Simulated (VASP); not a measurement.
# H₂S: screened Coulomb integrals of an active space by constrained RPA

H₂S, molecule in box, 3 atoms in the cell.

| Functional | Screened Coulomb integral, mean over all pairs of target states (eV) | Bare Coulomb integral, mean over all pairs (eV) | Screened exchange between different states, mean (eV) | Bare exchange between different states, mean (eV) | Time (s) |
|---|---|---|---|---|---|
| LDA | 6.65 | 8.46 | 0.12 | 0.16 | 64 |
| PBE | 6.62 | 8.41 | 0.11 | 0.15 | 61 |
| r2SCAN | 6.82 | 8.48 | 0.12 | 0.17 | 107 |
| PBE0 | 6.91 | 8.28 | 0.09 | 0.12 | 67 |
| HSE06 | 6.77 | 8.31 | 0.09 | 0.13 | 80 |

Limits: state 2 reaches far out, so the box's size bears on the integrals with it; the molecule sits in a small periodic box, and no larger one was tried.

## Input of the first row

INCAR.step1:
```
ENCUT = 420
PREC = Accurate
ISMEAR = -1
SIGMA = 0.02
LASPH = True
EDIFF = 1E-7
GGA = CA
ALGO = Normal
NELM = 150
LWAVE = True
LCHARG = False
```

INCAR.step2, as INCAR.step1 but for:
```
- ALGO = Normal
- NELM = 150
+ ALGO = Exact
+ NELM = 1
+ NBANDS = 124
+ LOPTICS = True
```

INCAR.step3:
```
ENCUT = 420
PREC = Accurate
ISMEAR = -1
SIGMA = 0.02
LASPH = True
GGA = CA
ALGO = CRPA
NBANDS = 124
ENCUTGW = 90
PRECFOCK = Fast
LOCALIZED_BASIS = BLOCH
LWAVE = False
LCHARG = False
NCRPA_BANDS = 4 5
NTARGET_STATES = 4 5
```

KPOINTS:
```
k-points
0
Gamma
  1 1 1
```

POSCAR:
```
H2S
1.0
    6.0900000000      0.0000000000      0.0000000000
    0.0000000000      6.7100000000      0.0000000000
    0.0000000000      0.0000000000      5.6500000000
S H
1 2
Direct
    0.5894006600      0.4372727100      0.5575398200
    0.5241133100      0.6277794300      0.5431150400
    0.4105993400      0.3722205700      0.4424601800
```

Commands (each step's output is kept before the next begins):
```
cat potpaw_LDA.64/S_GW/POTCAR potpaw_LDA.64/H_GW/POTCAR > POTCAR
cp INCAR.step1 INCAR
mpirun -np 4 vasp_std > vasp.out
cp INCAR.step2 INCAR
mpirun -np 4 vasp_std > vasp.out
cp INCAR.step3 INCAR
mpirun -np 4 vasp_std > vasp.out
```

Changes of the last row against the first:
```
(all steps)
- GGA = CA
+ GGA = PE
+ LHFCALC = True
+ HFSCREEN = 0.2
- cat potpaw_LDA.64/S_GW/POTCAR potpaw_LDA.64/H_GW/POTCAR > POTCAR
+ cat potpaw_PBE.64/S_GW/POTCAR potpaw_PBE.64/H_GW/POTCAR > POTCAR
```

VASP 6.6.1 took 64 s on 4 cores (Intel Xeon Platinum 8488C (Sapphire Rapids)), a shared host.
